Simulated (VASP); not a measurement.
Input:

```
Co3Sn2S2
1.0
    2.68118     1.54798     4.33916
   -2.68118     1.54798     4.33916
    0.00000    -3.09596     4.33916
Co Sn S
3 2 2
Direct
  0.50000   0.00000   0.00000
  0.00000   0.50000   0.00000
  0.00000   0.00000   0.50000
  0.50000   0.50000   0.50000
  0.00000   0.00000   0.00000
  0.71954   0.71954   0.71954
  0.28046   0.28046   0.28046
```

Method: LDA (Ceperley-Alder, Perdew-Zunger), VASP's LDA PAW potentials (set 64) (plane waves; VASP 6.6.1). Settings: 300 eV cut-off, 4×4×4 Γ-centred mesh, Fermi-Dirac smearing of 0.14 eV, potentials Co Sn_d S.

At this cut-off the stress carries a Pulay error, which pulls relaxed volumes low. Energy and stress use the plane-wave basis of the starting cell. The run has a spin-polarised start. Other spin orders were not tried in this run.

Q: The ions, cell shape and volume are relaxed. What does this cell relax into?

A: 
```
Co3Sn2S2
1.0
    2.61826     1.51165     4.28653
   -2.61826     1.51165     4.28653
    0.00000    -3.02331     4.28653
Co Sn S
3 2 2
Direct
  0.50000   0.00000   0.00000
  0.00000   0.50000   0.00000
  0.00000   0.00000   0.50000
  0.50000   0.50000   0.50000
  0.00000   0.00000   0.00000
  0.71780   0.71780   0.71780
  0.28220   0.28220   0.28220
```
Space group R-3m (166), at a tolerance of 0.03 Å. The cell ends with 0.00 μB, on the sites 0.00 0.00 0.00 0.00 0.00 0.00 0.00 μB. The real compound is a ferromagnet at low temperature, so this relaxed cell belongs to a non-magnetic state, reached with LDA, a wide smearing and a coarse mesh.

Q: How do energy and volume change from the first to the last step?

A: The energy (σ→0) changes by -22.6 meV/atom and the volume by -5.8 %, in 9 ionic steps.

The structure comes from a computed database's Co3Sn2S2 entry (R-3m); how it stands against other phases isn't given here. This run relaxes it. Symmetry was kept, so distortions that lower it aren't found. The k-mesh is coarse (spacing up to 0.37 per Å, 2π included), so the numbers may not be converged in it. The run is one of a series of settings (EDIFFG = -0.01, IBRION = 2, ISIF = 3, NSW = 50 against the base run), some of them coarse on purpose.
